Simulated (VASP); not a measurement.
VASP ran on this input.

INCAR:
```
SYSTEM = MnN
PREC = Accurate
ENCUT = 520
EDIFF = 1E-6
NELM = 100
ALGO = Normal
LREAL = .FALSE.
LASPH = .TRUE.
ISMEAR = 1
SIGMA = 0.1
GGA = PS
LMAXMIX = 4
ISPIN = 2
MAGMOM = 2.6 0.0
LORBIT = 10
LWAVE = .FALSE.
LCHARG = .FALSE.
IBRION = 2
ISIF = 3
NSW = 60
EDIFFG = -0.01
```

KPOINTS:
```
Automatic mesh
0
Gamma
14 14 14
0 0 0
```

POSCAR:
```
MnN
1.0
  1.4324574737   0.8270299120   2.3391629691
 -1.4324574737   0.8270299120   2.3391629691
  0.0000000000  -1.6540589451   2.3391629967
Mn N
1 1
Cart
  0.0000000000   0.0000006594   5.2633150727
 -0.0000000000   0.0000002195   1.7541738622
```

POTCAR, in this order: Mn_pv N (PBE.64 set). Program: vasp_std.

### Question
Translate this PBEsol calculation to the unnamed code.

### Answer
One equivalent input (not run):
Unnamed-code input:
```yaml
crystal:
  lattice:
    - [1.4324575, 0.8270299, 2.3391630]
    - [-1.4324575, 0.8270299, 2.3391630]
    - [0.0000000, -1.6540589, 2.3391630]
  atoms:
    - { symbol: Mn, position: [0.7500283, 0.7500283, 0.7500283], spin: 2.6 }
    - { symbol: N, position: [0.2499717, 0.2499717, 0.2499717] }
kpoints:
  mp_grid: { grid: [14, 14, 14] }
hamiltonian:
  xc: pbesol
  pseudopotentials: { kind: paw }
magnetization: { spin_polarized: true }
scf:
  occupations: { method: methfessel_paxton, width: 0.1 }
  max_iter: 100
relax:
  max_steps: 60
  f_tol: 0.01
  cell: {}
output: { forces: true, stress: true, eigenvalues: true }
```
What does not carry over: each code has its own PAW files, so the cut-off isn't converted (ENCUT is set for VASP's; basis.ecutwfc is left out, and the unnamed code then takes the one that its files recommend); the unnamed code stops its SCF on the density residual and VASP on the energy change (EDIFF).

The structure was generated: MnN was put into the alpha-GeTe type (R3m), which need not be its known phase. This run relaxes it. It ends in space group Fm-3m. Symmetry was kept, so distortions that lower it aren't found. The start is the result of an earlier pass.
